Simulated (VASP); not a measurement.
These are PBE GGA, VASP's PBE PAW potentials (set 64) (plane waves; VASP 6.6.1) values and carry that method's errors.

VASP ran on this input.

INCAR:
```
# general
SYSTEM =Au16H
PREC   =Normal
ENCUT  =400
LREAL  =F
LASPH  =T

# electronic loop
EDIFF  =1E-6
NELM   =100
NELMIN =4
ALGO   =Normal
LMAXMIX=6

# smearing
ISMEAR =1
SIGMA  =0.1

# functional
GGA    =PE

# output
LWAVE  =F
LCHARG =F
LORBIT =11
LVHAR  =T

# other
LDIPOL =T
IDIPOL =3
DIPOL  =0.5 0.5 0.5
```

### KPOINTS
```
K-points
0
Gamma
 5 5 1
```

**POSCAR**
```
Au16H
1
    5.8764807546     0.0000000000     0.0000000000
    2.9382408865     5.0891818367     0.0000000000
    0.0000000000     0.0000000000    21.4555708732
Au H
16 1
Direct
  0.0000000000   0.0000000000   0.3323899882
  0.5000251283   0.9999497433   0.3309493820
  0.9999497433   0.5000251283   0.3309493820
  0.5000251283   0.5000251283   0.3309493820
  0.1673024167   0.1673024167   0.4445325071
  0.6653961665   0.1673024167   0.4445325071
  0.1673024167   0.6653961665   0.4445325071
  0.6666670000   0.6666670000   0.4461434690
  0.8344913806   0.3310162389   0.5557231644
  0.3333330000   0.3333330000   0.5552522005
  0.8344913806   0.8344913806   0.5557231644
  0.3310162389   0.8344913806   0.5557231644
  0.0000000000   0.0000000000   0.6710494889
  0.4991325101   0.0017349799   0.6676997795
  0.0017349799   0.4991325101   0.6676997795
  0.4991325101   0.4991325101   0.6676997795
  0.0000000000   0.0000000000   0.7454453545
```

POTCAR, in this order: Au H (PBE.64 set). Program: vasp_std. Read from the step before: WAVECAR.

Unless said otherwise, spin-orbit coupling is left out, though it shifts the bands of the heavy elements here.

### Question
Predict the energy per atom (σ→0), band gap (on the k-mesh).

### Answer

```
Property                                                    Result
------------------------  ----------------------------------------
energy per atom (σ→0)                               -3.039 eV/atom
band gap (on the k-mesh)  none (metal, semimetal or under 0.01 eV)
```

**OSZICAR**
```
...
DAV:   3    -0.516614799176E+02    0.55318E-01   -0.11910E-01  1710   0.302E+00    0.535E-02
DAV:   4    -0.516616595046E+02   -0.17959E-03   -0.15629E-03  1160   0.116E-01    0.171E-02
DAV:   5    -0.516616663701E+02   -0.68655E-05   -0.34589E-05  1280   0.251E-02    0.837E-03
DAV:   6    -0.516616689853E+02   -0.26153E-05   -0.26813E-06   816   0.931E-03    0.515E-03
DAV:   7    -0.516616716020E+02   -0.26167E-05   -0.57752E-07   718   0.301E-03    0.261E-03
DAV:   8    -0.516616738192E+02   -0.22171E-05   -0.24144E-07   692   0.232E-03    0.865E-04
DAV:   9    -0.516616747611E+02   -0.94192E-06   -0.11994E-07   694   0.233E-03
   1 F= -.51661675E+02 E0= -.51654943E+02  d E =-.201959E-01
```

The cell is a thin slab with vacuum, built from Au (fcc): (111) face, H adsorbed.
